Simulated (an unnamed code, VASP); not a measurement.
# Te2Pt: VASP beside the unnamed code, part 2 of 2

Wanted: the spread between two codes on one cell, functional and k mesh. Of the first pair: The structure shown is the start of the unnamed-code relaxation below; VASP solves that cell, so the two are compared at the walk's first step.

VASP 6.6.1 and the unnamed code.

So far: Starting point; the unnamed code: relaxation, PBEsol; VASP: single point, PBEsol, start cell, pair 1.

## Step 3: VASP: single point, PBEsol, start cell, pair 1 (continued)

Level of this step: PBEsol; plane waves and PAW (Pt, Te) (VASP).

Numbers of over 12 decimals in the logs are rounded to 6 here.

OUTCAR, selected parts (step 3):

```text
ion  position               nearest neighbor table
   1  0.000  0.000  0.317-   3 2.87   2 2.87   3 2.87   2 2.87   3 2.87   2 2.87
   2  0.333  0.667  0.372-   1 2.87   1 2.87   1 2.87
   3  0.667  0.333  0.262-   1 2.87   1 2.87   1 2.87

  LATTYP: Found a hexagonal cell.
 ALAT       =     4.0180000000
 C/A-ratio  =     7.6055851170

 Subroutine GETGRP returns: Found 12 space group operations
 (whereof  6 operations were pure point group operations)

The static configuration has the point symmetry C_3v.
 The point group associated with its full space group is D_3d.

 Found      7 irreducible k-points:

   k-points           NKPTS =      7   k-points in BZ     NKDIM =      7   number of bands    NBANDS=     17

   dimension x,y,z NGX =    28 NGY =   28 NGZ =  200
   dimension x,y,z NGXF=    56 NGYF=   56 NGZF=  400

   ENCUT  =  400.0 eV  29.40 Ry    5.42 a.u.   6.55  6.55 49.83*2*pi/ulx,y,z

   NELECT =      22.0000    total number of electrons

 k-points in reciprocal lattice and weights: Automatic mesh
   0.00000000  0.00000000  0.00000000       0.028
   0.16666667  0.00000000  0.00000000       0.167
   0.33333333  0.00000000  0.00000000       0.167
   0.50000000 -0.00000000  0.00000000       0.083
   0.16666667  0.16666667  0.00000000       0.167
   0.33333333  0.16666667  0.00000000       0.333
   0.33333333  0.33333333  0.00000000       0.056

 dipolmoment           0.000000      0.000000      0.000013 electrons x Angstroem

 average (electrostatic) potential at core
       1 -76.3033       2 -96.8159       3 -96.8160

 E-fermi :  -2.1696

 k-point     1 :       0.0000    0.0000    0.0000
  band No.  band energies     occupation
    ...
      7      -5.1552      2.00000
      8      -4.6820      2.00000
      9      -3.7176      2.00000
     10      -2.2528      1.96936
     11      -2.2528      1.96936
     12      -0.7107      0.00000
     13      -0.7107      0.00000
     14       0.8174      0.00000
     15       1.8356      0.00000
     16       2.1014      0.00000
    ...

 k-point     2 :       0.1667    0.0000    0.0000
  band No.  band energies     occupation
    ...
      7      -5.1952      2.00000
      8      -4.9201      2.00000
      9      -3.4297      2.00000
     10      -3.0785      2.00000
     11      -2.4638      2.00000
     12      -1.8929      0.00000
     13      -0.9693      0.00000
     14       1.5034      0.00000
     15       2.0994      0.00000
     16       2.2909      0.00000
    ...

 k-point     3 :       0.3333    0.0000    0.0000
  band No.  band energies     occupation
    ...
      7      -5.0655      2.00000
      8      -5.0134      2.00000
      9      -4.3584      2.00000
     10      -3.6806      2.00000
     11      -3.1715      2.00000
     12      -1.7930      0.00000
     13      -1.1295      0.00000
     14       0.5254      0.00000
     15       2.4206      0.00000
     16       2.9688      0.00000
    ...

  Total       -5.8582877     -5.8582874     -8.8925105      0.0000000      0.0000000     -0.0000000
  in kB      -21.9678839    -21.9678830    -33.3458598      0.0000000      0.0000000     -0.0000000
  external PRESSURE =     -25.7605422 kB  Pullay stress =       0.0000000 kB

  energy-cutoff  :      400.00
  volume of cell :      427.26
      direct lattice vectors                 reciprocal lattice vectors
     4.018000000  0.000000000  0.000000000     0.248880040  0.143690961  0.000000000
    -2.009000000  3.479690000  0.000000000     0.000000000  0.287381922  0.000000000
     0.000000000  0.000000000 30.559241000     0.000000000  0.000000000  0.032723326

 POSITION                                       TOTAL-FORCE (eV/Angst)
 -----------------------------------------------------------------------------------
      0.00000      0.00000      9.68981         0.000000      0.000000     -0.000000
     -0.00000      2.31979     11.37962         0.000000      0.000000     -2.625532
      2.00900      1.15990      8.00000        -0.000000     -0.000000      2.625532
 -----------------------------------------------------------------------------------
    total drift:                               -0.000000     -0.000000      0.000099

  FREE ENERGIE OF THE ION-ELECTRON SYSTEM (eV)
  ---------------------------------------------------
  free  energy   TOTEN  =       -13.9303762317 eV

  energy  without entropy=      -13.9299616556  energy(sigma->0) =      -13.93016894

 vacuum level on the upper side and lower side of the slab         2.155         2.155

 total charge
# of ion       s       p       d       tot
------------------------------------------
    1        0.581   0.442   7.945   8.968
    2        1.393   1.824   0.030   3.247
    3        1.393   1.824   0.030   3.247
--------------------------------------------------
tot          3.367   4.090   8.004  15.461

[... 3 further parts left out ...]
```

## Step 4: Side by side

Known differences besides the potentials themselves: the unnamed code cuts the interaction across the vacuum, VASP repeats the sheet with a dipole correction (LDIPOL); the data sets hold 50 valence electrons in the unnamed code (on its default PAW (the set named soft_2) files) and 22 in VASP; the cutoff is 420 eV in the unnamed code and 400 eV in VASP; the unnamed code makes its cores anew for this functional, VASP keeps those of its PBE data sets. Total energies have different zeros and are not compared.

Forces (eV/Å; atoms numbered as in POSCAR):

```
atom       unnamed x, y, z          VASP x, y, z
 Pt1   0.000, 0.000, 0.000   0.000, 0.000, 0.000
 Te2  0.000, 0.000, -2.616  0.000, 0.000, -2.626
 Te3   0.000, 0.000, 2.616   0.000, 0.000, 2.626
```

The forces differ by 4.6 meV/Å r.m.s., which is 0.4 % of the r.m.s. force of 1.238 eV/Å (both taken over all components). Where the cell holds vacuum, a pressure given here is an average over it and none of the material.

## Step 5: unnamed code: relaxation, PBEsol

This run makes the geometry at which the two programs are then compared.

The structure compared here is the end of the unnamed-code relaxation.

This is the run of step 2 again, met here at its other cell.

## Step 6: VASP: single point, PBEsol, relaxed cell, pair 2

The same cell, functional, mesh and smearing now go to VASP, with its own data sets.

INCAR

```
SYSTEM = Te2Pt
PREC = Accurate
ENCUT = 400
EDIFF = 1E-06
NELM = 120
ISMEAR = -1
SIGMA = 0.02
LREAL = .FALSE.
ALGO = Normal
GGA = PS
NBANDS = 17
LASPH = .TRUE.
LORBIT = 11
LWAVE = .FALSE.
LCHARG = .FALSE.
ISIF = 2
LDIPOL = .TRUE.
IDIPOL = 3
DIPOL = 0.5 0.5 0.317
LVHAR = .TRUE.
GGA_COMPAT = .FALSE.
EFERMI = MIDGAP
NELMDL = -8
```

POSCAR

```
Te2Pt
1.0
    3.9726506851      0.0000000000      0.0000000000
   -1.9863253426      3.4404164137      0.0000000000
    0.0000000000      0.0000000000     30.5592409806
Pt Te
1 2
Direct
    0.0000000000      0.0000000000      0.3170828180
    0.3333333333      0.6666666667      0.3620681304
    0.6666666667      0.3333333333      0.2720975056
```

KPOINTS

```
Automatic mesh
0
Gamma
6 6 1
0 0 0
```

Potentials, in the order of the species: Pt and Te (PBE family, release 64).

The run is started by

```bash
mpirun -np 1 vasp_std
```

The log of the run:

```text
[banner, memory and clock lines left out]
running    1 mpi-ranks, on    1 nodes
[...]
[... a notice as in an earlier step ...]

 LDA part: xc-table for (Slater+PW92), standard interpolation
 POSCAR, INCAR and KPOINTS ok, starting setup
[...]
entering main loop
       N       E                     dE             d eps       ncg     rms          rms(c)
DAV:   1     0.157364480219E+03    0.15736E+03   -0.56312E+03   238   0.709E+02
DAV:   2     0.216138845923E+01   -0.15520E+03   -0.14638E+03   383   0.142E+02
DAV:   3    -0.152467903906E+02   -0.17408E+02   -0.17234E+02   305   0.602E+01
DAV:   4    -0.155598124375E+02   -0.31302E+00   -0.31252E+00   359   0.952E+00
[...]
DAV:  23    -0.149646592911E+02   -0.16144E-05   -0.58769E-08   264   0.190E-03    0.674E-04
DAV:  24    -0.149646614186E+02   -0.21275E-05   -0.12173E-07   227   0.204E-03    0.621E-04
DAV:  25    -0.149646616506E+02   -0.23201E-06   -0.83688E-09   271   0.786E-04
   1 F= -.14964662E+02 E0= -.14964662E+02  d E =-.601370E-11
```

OUTCAR, selected parts (step 6):

```text
  Total       -0.0745927     -0.0745927     -0.0529974      0.0000000     -0.0000000     -0.0000000
  in kB       -0.2861364     -0.2861364     -0.2032971      0.0000000     -0.0000000     -0.0000000
  external PRESSURE =      -0.2585233 kB  Pullay stress =       0.0000000 kB

 POSITION                                       TOTAL-FORCE (eV/Angst)
 -----------------------------------------------------------------------------------
      0.00000      0.00000      9.68981        -0.000000      0.000000     -0.000000
     -0.00000      2.29361     11.06453         0.000000     -0.000000     -0.012207
      1.98633      1.14681      8.31509        -0.000000      0.000000      0.012207
 -----------------------------------------------------------------------------------
    total drift:                                0.000000     -0.000000      0.000033

  FREE ENERGIE OF THE ION-ELECTRON SYSTEM (eV)
  ---------------------------------------------------
  free  energy   TOTEN  =       -14.9646616506 eV

  energy  without entropy=      -14.9646616506  energy(sigma->0) =      -14.96466165

[... 1 part as in an earlier step ...]

[... 2 further parts left out ...]
[key lines of the parts left out:]
E-fermi :  -2.0296
```

## Step 7: Side by side

What differs besides the data sets and the points named for the pairs above, as far as they apply: the data sets hold 50 valence electrons in the unnamed code (on its default PAW (the set named soft_2) files) and 22 in VASP. Total energies have different zeros and are not compared.

Compared:

```
              quantity  unnamed  VASP  difference
gap on the k mesh (eV)   0.989  0.984      +0.005
```

The largest component of a force difference here is 4 meV/Å. A gap on the mesh is an upper bound, since the band edges may lie between its points; neither run holds spin-orbit coupling, which can move the band edges of a compound of Pt. Where the cell holds vacuum, a pressure given here is an average over it and none of the material.

## Step 8: Outcome

- r.m.s. force difference (single point, PBEsol, start cell, pair 1): 0.37 % of the r.m.s. force
- difference in gap on the k mesh (single point, PBEsol, relaxed cell, pair 2): 0.0054 eV

The r.m.s. force difference is 0.37 % of the r.m.s. force (single point, PBEsol, start cell, pair 1), within the 3 % picked in this series as the mark of a large difference. The data sets hold unlike numbers of valence electrons (50 in the unnamed code and 22 in VASP), so part of the differences may come from the potentials. How closely two codes agree says nothing of how well the functional describes the real material.

[Lines on the potential files, build, host, timing and source positions are cut from VASP's logs without a mark.]

[Logs are printed without paths, hosts, clocks, repeated set-up lines and the standing remarks that a program may print on its own settings, such as how far it seeks lower states.]

[Hosts, paths, dates, database ids (printed as entryN), source tags and the programs' standing remarks are cut or masked in the printed files.]

[VASP runs that did not converge can be left out without a line of their own.]
